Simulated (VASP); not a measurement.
Wanted: the native input for a VASP 6.6.1 run.

| Item | Value |
| --- | --- |
| Task | single point |
| Functional | PBE |
| Potentials or basis | VASP PAW PBE potentials, release 64 (Os, Ga_d) |
| Cutoff | 520 eV |
| k mesh | 3 × 3 × 3 |
| Occupations | fermi-dirac, width 0.05 eV |
| Spin | no spin polarisation |
| Dipole correction | no |
| Further INCAR settings | ALGO = Fast; EDIFF = 1e-07; NBANDS = 80 |

The structure of Ga2Os lies in POSCAR:

```
Ga2Os
1.0
    6.1584970000     -0.1378730000     -0.0108950000
    0.7901890000      4.7097020000     -0.3328600000
    0.1692220000      0.5641910000      5.9435540000
Os Ga
4 8
Direct
    0.1798661133      0.9724613380      0.2646808832
    0.5801368593      0.6004235464      0.2254719269
    0.4536858893      0.9259530181      0.8712160484
    0.2887613002      0.4588352516      0.9602051157
    0.6420503242      0.0898864102      0.2126836450
    0.8831960724      0.7910907482      0.6043506777
    0.3370634255      0.6312500760      0.5926595781
    0.9183050113      0.2638733203      0.9767911264
    0.1325411887      0.1840631319      0.6510017896
    0.0810882769      0.4968458413      0.3211873844
    0.6507084049      0.2863566722      0.6801854833
    0.8862189606      0.7616928470      0.0091234027
```

The cell was built by a generator and needn't be a form met in nature.

These files were run (other wordings do the same):

INCAR

```
SYSTEM = Ga2Os
  PREC = Accurate
  ENCUT = 520
  EDIFF = 1E-7
  ISMEAR = -1
  SIGMA = 0.05
  LREAL = .False.
  LASPH = .True.
  NELM = 100
  ALGO = Fast
  ISIF = 2
  LWAVE = .False.
  LCHARG = .False.
  GGA = PE
  NBANDS = 80
```

KPOINTS

```
regular mesh
0
Gamma
  3 3 3
  0 0 0
```

Potentials or basis: VASP PAW PBE potentials, release 64 (Os, Ga_d).

The run is started by

```sh
$ cat potpaw_PBE.64/Os/POTCAR potpaw_PBE.64/Ga_d/POTCAR > POTCAR
$ mpirun -np 1 vasp_std > vasp.out
```

Results of the run:

```yaml
Pressure: 23.7 GPa
Largest_force: 3.342 eV/Å
Band_gap_on_the_k_mesh: none (metal or under the smearing width)
```

Caveat: the k mesh is coarse (spacing up to 0.44 Å⁻¹), so the values aren't converged; so large a pressure means that the cell lies far from this level's equilibrium, or that cutoff or potentials fall short.

Wall time 4.6 min on 1 thread of Intel(R) Xeon(R) 6975P-C (Granite Rapids) (shared host), peak memory 0.36 GiB.
